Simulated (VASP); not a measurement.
Input:

```xyz
2
Lattice="0.0000 2.2493 2.1639 2.2239 0.0000 2.1639 2.2239 2.2493 0.0000" Properties=species:S:1:pos:R:3 pbc="T T T"
Al     0.0000     0.0000     0.0000
N      1.1424     1.1246     1.0819
```

Method: PBE GGA, VASP's PBE PAW potentials (set 64) (plane waves; VASP). Run with 520 eV cut-off, 9×9×9 Γ-centred mesh, Gaussian smearing of 0.050 eV, potentials Al N.

**Question.** Give the stress tensor in GPa (positive for a compressed cell).

**Answer.** 
```
-3.47   0.00   0.00
 0.00  -5.16  -1.63
 0.00  -1.63  -0.18
```
The pressure is its mean diagonal, -2.94 GPa.

The compound is AlN in the zinc blende structure, a metastable form; wurtzite is the usual one. The cell was not relaxed at this level, atoms are displaced from their ideal sites.
